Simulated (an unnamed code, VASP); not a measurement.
# GeCl2: VASP beside the unnamed code, part 2 of 2

Wanted: the spread between two codes on one cell, functional and k mesh. The cell is generated by rule, not measured, and may not be a known phase. The cell is taken from a series of runs on this material, whose earlier steps may have relaxed, scaled, displaced or heated it; both programs get it as it stands.

VASP 6.6.1 and the unnamed code.

So far. Step 3 (unnamed code: single point, PBEsol, pair 1): The run ends at a pressure of -3.87 GPa, with forces up to 0.74 eV/Å. Step 5 (VASP: single point, PBEsol, pair 2): The run ends at a pressure of 0.72 GPa, with forces up to 0.17 eV/Å.

## (6) the unnamed code: single point, PBEsol, pair 2

Level of this step: the unnamed code beside VASP: Kohn-Sham DFT, plane waves, PBEsol (unnamed code).

The same cell, functional, mesh and smearing now go to the unnamed code, which takes its cutoff from its data sets.

The cell is taken from a series of runs on this material, whose earlier steps may have relaxed, scaled, displaced or heated it; both programs get it as it stands.

input.yaml

```yaml
crystal:
  lattice:
    - [0.0, 0.0, -6.293730571]
    - [0.0, -6.6718754365, 0.0]
    - [-5.7780136189, -3.3359377183, 0.0]
  atoms:
    - { symbol: Ge, position: [1.0102947312, 0.6666669577, 0.6666663756] }
    - { symbol: Ge, position: [0.999999751, 0.3333333333, 0.3333333333] }
    - { symbol: Ge, position: [0.9897047709, 0.999999709, 1.000000291] }
    - { symbol: Cl, position: [0.7668500853, 0.2952589065, 0.6857034091] }
    - { symbol: Cl, position: [0.766850072, 1.0190360518, 0.2952589064] }
    - { symbol: Cl, position: [0.7668500786, 0.6857057323, 1.0190363032] }
    - { symbol: Cl, position: [0.233149928, 0.6476299242, 0.3714077602] }
    - { symbol: Cl, position: [0.2331499147, 0.3714077602, -0.0190381236] }
    - { symbol: Cl, position: [0.2331499214, -0.019038375, 0.6476296728] }
kpoints:
  mp_grid: { grid: [4, 6, 6] }
hamiltonian:
  xc: pbesol
scf:
  occupations: { method: gaussian, width: 0.02 }
output:
  forces: true
  stress: true
  eigenvalues: true
```

The run is started by

```bash
$ dft run input.yaml --threads 4 --pin off --max-ram 7168MiB --backend cpu --events-out ev --progress --plain --runs-dir out
```

Numbers of over 12 decimals in the logs are rounded to 6 here.

What it wrote:

```text
[...]
Crystal: 9 atoms, lattice volume = 242.624 Å³
Basis set: ecut = 420 eV, 4725 PW (Γ), exchange–correlation on 90×90×90 points (8 copies of the dense FFT grid, shifted against one another)
Bands: 51, of which v1, the nominal top of the filled ones, is band 42 counted from 1 (41 counted from 0)
Symmetry: 6 space group operations
[...]
k-point 0: bands = [... 38 lower, 0.9714, 1.7687, 2.4926, 2.5553, 5.4316, 6.8044, 6.8044, 7.4896, ... 4 higher]
  k-point 1: bands = [... 38 lower, 0.9851, 2.1445, 2.4697, 2.5557, 5.7014, 6.6193, 6.8769, 7.2248, ... 4 higher]
  k-point 2: bands = [... 38 lower, 1.0213, 2.2745, 2.5534, 2.5850, 6.2190, 6.4399, 6.6273, 7.0162, ... 4 higher]
  k-point 29: bands = [... 38 lower, 0.8595, 2.2507, 2.3336, 2.3336, 6.2674, 6.4074, 6.4074, 7.4403, ... 4 higher]
[key lines of the parts left out:]
SCF converged after 7 iterations
Free energy (F): -19132.176838 eV
Fermi energy:    4.013268 eV
P = ⅓ Tr σ = 0.7724 GPa (7.724 kbar)
```

The job ended after 5.6 s (4 threads of Arm Neoverse V1, shared host; peak memory 0.76 GiB).

The run ends at a pressure of 0.77 GPa, with forces up to 0.16 eV/Å.

## (7) Differences

The two programs side by side:

| quantity | unnamed code | VASP | difference |
| --- | --- | --- | --- |
| pressure (GPa) | 0.77 | 0.72 | +0.05 |
| gap on the k mesh (eV) | 2.574 | 2.573 | +0.001 |

Forces (eV/Å; atoms numbered as in POSCAR):

| atom | unnamed code x, y, z | VASP x, y, z |
| --- | --- | --- |
| Ge1 | 0.000, 0.000, 0.116 | 0.000, 0.000, 0.121 |
| Ge2 | 0.000, 0.000, 0.000 | 0.000, 0.000, 0.000 |
| Ge3 | 0.000, 0.000, -0.116 | 0.000, 0.000, -0.121 |
| Cl4 | 0.104, 0.097, 0.080 | 0.104, 0.096, 0.087 |
| Cl5 | 0.032, -0.138, 0.080 | 0.031, -0.138, 0.087 |
| Cl6 | -0.135, 0.041, 0.080 | -0.136, 0.042, 0.087 |
| Cl7 | -0.032, 0.138, -0.080 | -0.031, 0.138, -0.087 |
| Cl8 | -0.104, -0.097, -0.080 | -0.104, -0.096, -0.087 |
| Cl9 | 0.135, -0.041, -0.080 | 0.136, -0.042, -0.087 |

The forces differ by 3.7 meV/Å r.m.s., which is 4.3 % of the r.m.s. force of 0.085 eV/Å (both taken over all components). A gap on the mesh is an upper bound, since the band edges may lie between its points.

## (8) VASP: single point, PBEsol, pair 3

A single point takes one fixed geometry, so differences don't come from the geometry; what else differs is listed under the comparison.

INCAR

```
SYSTEM = GeCl2
PREC = Accurate
ENCUT = 500
EDIFF = 1E-06
NELM = 120
ISMEAR = 0
SIGMA = 0.02
LREAL = .FALSE.
ALGO = Normal
GGA = PS
NBANDS = 52
LORBIT = 11
LWAVE = .FALSE.
LCHARG = .FALSE.
ISIF = 2
LASPH = .TRUE.
GGA_COMPAT = .FALSE.
EFERMI = MIDGAP
KPAR = 2
```

POSCAR

```
GeCl2
1.0
    0.0000000000      0.0000000000     -6.2937305710
    0.0000000000     -6.6718754365      0.0000000000
   -5.7780136189     -3.3359377183      0.0000000000
Ge Cl
3 6
Direct
    0.0149741544      0.6666662434      0.6666662433
    0.9999996378      0.3333329101      0.3333329100
    0.9850251213      0.9999995768      0.9999995767
    0.7668497164      0.2779514688      0.6943579685
    0.7668497164      0.0276892929      0.2779514687
    0.7668497164      0.6943579686      0.0276892928
    0.2331495592      0.6389765273      0.3887143513
    0.2331495592      0.3887143514      0.9723078515
    0.2331495592      0.9723078516      0.6389765272
```

KPOINTS

```
Automatic mesh
0
Gamma
4 6 6
0 0 0
```

The projector-augmented-wave data sets are Ge_d and Cl (PBE family, release 64).

The run is started by

```bash
$ mpirun -np 2 vasp_std
```

What it wrote:

```text
[... set-up lines as in an earlier step ...]
 entering main loop
       N       E                     dE             d eps       ncg     rms          rms(c)
DAV:   1     0.102967083212E+04    0.10297E+04   -0.36835E+04  4204   0.277E+03
DAV:   2     0.182263048257E+03   -0.84741E+03   -0.81010E+03  3320   0.858E+02
DAV:   3    -0.172858584614E+02   -0.19955E+03   -0.19468E+03  3636   0.218E+02
DAV:   4    -0.337115429557E+02   -0.16426E+02   -0.16215E+02  3680   0.760E+01
[...]
DAV:  12    -0.335546284153E+02   -0.14870E-04   -0.26766E-05  3460   0.239E-02    0.794E-03
DAV:  13    -0.335546307953E+02   -0.23799E-05   -0.42780E-06  3168   0.112E-02    0.218E-03
DAV:  14    -0.335546307864E+02    0.89003E-08   -0.58602E-07  2256   0.364E-03
   1 F= -.33554631E+02 E0= -.33554631E+02  d E =0.000000E+00
```

OUTCAR, selected parts (step 8):

```text
  Total        3.0175373      3.0175373      1.7028612      0.0000000      0.0000000      0.0000000
  in kB       19.9263887     19.9263887     11.2448896      0.0000001      0.0000000      0.0000000
  external PRESSURE =      17.0325557 kB  Pullay stress =       0.0000000 kB

 POSITION                                       TOTAL-FORCE (eV/Angst)
 -----------------------------------------------------------------------------------
     -3.85201     -6.67187     -0.09424        -0.000000      0.000000      0.518304
     -1.92600     -3.33593     -6.29373         0.000000      0.000000     -0.000000
     -5.77801    -10.00781     -6.19948         0.000000      0.000000     -0.518304
     -4.01201     -4.17079     -4.82635         0.374647      0.025320      0.215947
     -1.60601     -1.11197     -4.82635        -0.165395     -0.337114      0.215947
     -0.15999     -4.72504     -4.82635        -0.209252      0.311794      0.215947
     -2.24600     -5.55990     -1.46738         0.165395      0.337114     -0.215947
     -5.61801     -5.83701     -1.46738        -0.374647     -0.025320     -0.215947
     -3.69202     -8.61870     -1.46738         0.209252     -0.311794     -0.215947
 -----------------------------------------------------------------------------------
    total drift:                               -0.002646     -0.016736     -0.016831

  FREE ENERGIE OF THE ION-ELECTRON SYSTEM (eV)
  ---------------------------------------------------
  free  energy   TOTEN  =       -33.5546307864 eV

  energy  without entropy=      -33.5546307864  energy(sigma->0) =      -33.55463079

[... 2 parts as in an earlier step ...]

[... 1 further part left out ...]
[key lines of the parts left out:]
E-fermi :   2.3469
```

The run ends at a pressure of 1.70 GPa, with forces up to 0.52 eV/Å.

## (9) the unnamed code: single point, PBEsol, pair 3

The same cell, functional, mesh and smearing now go to the unnamed code, which takes its cutoff from its data sets.

The cell is taken from a series of runs on this material, whose earlier steps may have relaxed, scaled, displaced or heated it; both programs get it as it stands.

input.yaml

```yaml
crystal:
  lattice:
    - [0.0, 0.0, -6.293730571]
    - [0.0, -6.6718754365, 0.0]
    - [-5.7780136189, -3.3359377183, 0.0]
  atoms:
    - { symbol: Ge, position: [1.0149741544, 0.66666709, 0.6666662434] }
    - { symbol: Ge, position: [0.9999996379, 0.3333333333, 0.3333333333] }
    - { symbol: Ge, position: [0.9850251213, 0.9999995767, 1.0000004233] }
    - { symbol: Cl, position: [0.7668500883, 0.2779523488, 0.6943564739] }
    - { symbol: Cl, position: [0.7668500689, 1.0276888027, 0.2779523488] }
    - { symbol: Cl, position: [0.7668500786, 0.694359853, 1.0276891684] }
    - { symbol: Cl, position: [0.2331499311, 0.6389768595, 0.3887143179] }
    - { symbol: Cl, position: [0.2331499117, 0.3887143178, -0.0276918162] }
    - { symbol: Cl, position: [0.2331499214, -0.0276921819, 0.6389764938] }
kpoints:
  mp_grid: { grid: [4, 6, 6] }
hamiltonian:
  xc: pbesol
scf:
  occupations: { method: gaussian, width: 0.02 }
output:
  forces: true
  stress: true
  eigenvalues: true
```

The run is started by

```bash
$ dft run input.yaml --threads 4 --pin off --max-ram 7168MiB --backend cpu --events-out ev --progress --plain --runs-dir out
```

What it wrote:

```text
[...]
Crystal: 9 atoms, lattice volume = 242.624 Å³
Basis set: ecut = 420 eV, 4725 PW (Γ), exchange–correlation on 90×90×90 points (8 copies of the dense FFT grid, shifted against one another)
Bands: 51, of which v1, the nominal top of the filled ones, is band 42 counted from 1 (41 counted from 0)
Symmetry: 6 space group operations
[...]
k-point 0: bands = [... 38 lower, 0.9173, 1.8020, 2.4715, 2.5904, 5.5490, 6.8166, 6.8166, 7.5601, ... 4 higher]
  k-point 1: bands = [... 38 lower, 0.9455, 2.1341, 2.4774, 2.5993, 5.7899, 6.6491, 6.8463, 7.3505, ... 4 higher]
  k-point 2: bands = [... 38 lower, 1.0066, 2.2185, 2.5993, 2.6384, 6.2306, 6.4811, 6.6861, 7.0774, ... 4 higher]
  k-point 29: bands = [... 38 lower, 0.8856, 2.2141, 2.4018, 2.4018, 6.2690, 6.4996, 6.4996, 7.5035, ... 4 higher]
[key lines of the parts left out:]
SCF converged after 7 iterations
Free energy (F): -19132.128450 eV
Fermi energy:    4.092099 eV
P = ⅓ Tr σ = 1.7583 GPa (17.583 kbar)
```

Elapsed: 5.6 s, on 4 threads of Arm Neoverse V1, shared host; peak memory 0.76 GiB.

The run ends at a pressure of 1.76 GPa, with forces up to 0.51 eV/Å.

## (10) Differences

Compared:

| quantity | unnamed code | VASP | difference |
| --- | --- | --- | --- |
| pressure (GPa) | 1.76 | 1.70 | +0.06 |
| gap on the k mesh (eV) | 2.639 | 2.634 | +0.005 |

Forces (eV/Å; atoms numbered as in POSCAR):

| atom | unnamed code x, y, z | VASP x, y, z |
| --- | --- | --- |
| Ge1 | 0.000, 0.000, 0.513 | 0.000, 0.000, 0.518 |
| Ge2 | 0.000, 0.000, 0.000 | 0.000, 0.000, 0.000 |
| Ge3 | 0.000, 0.000, -0.513 | 0.000, 0.000, -0.518 |
| Cl4 | 0.374, 0.025, 0.208 | 0.375, 0.025, 0.216 |
| Cl5 | -0.165, -0.337, 0.208 | -0.165, -0.337, 0.216 |
| Cl6 | -0.209, 0.312, 0.208 | -0.209, 0.312, 0.216 |
| Cl7 | 0.165, 0.337, -0.208 | 0.165, 0.337, -0.216 |
| Cl8 | -0.374, -0.025, -0.208 | -0.375, -0.025, -0.216 |
| Cl9 | 0.209, -0.312, -0.208 | 0.209, -0.312, -0.216 |

The forces differ by 3.9 meV/Å r.m.s., which is 1.6 % of the r.m.s. force of 0.248 eV/Å (both taken over all components). A gap on the mesh is an upper bound, since the band edges may lie between its points.

## (11) Outcome

| Property | Result |
| --- | --- |
| r.m.s. force difference (single point, PBEsol, pair 1) | 0.62 % of the r.m.s. force |
| r.m.s. force difference (single point, PBEsol, pair 2) | 3.7 meV/Å |
| r.m.s. force difference (single point, PBEsol, pair 3) | 1.6 % of the r.m.s. force |

The r.m.s. force difference is 1.6 % of the r.m.s. force (single point, PBEsol, pair 3), within the 3 % picked in this series as the mark of a large difference. 5 further pairs of this series are not shown here. Such differences can come from data sets, numerical settings and the points named under the comparisons, not from the functional's error against experiment.

[Lines on the potential files, build, host, timing and source positions are cut from VASP's logs without a mark.]

[Logs are printed without paths, hosts, clocks, repeated set-up lines and the standing remarks that a program may print on its own settings, such as how far it seeks lower states.]

[Hosts, paths, dates, database ids (printed as entryN), source tags and the programs' standing remarks are cut or masked in the printed files.]

[VASP runs that did not converge can be left out without a line of their own.]
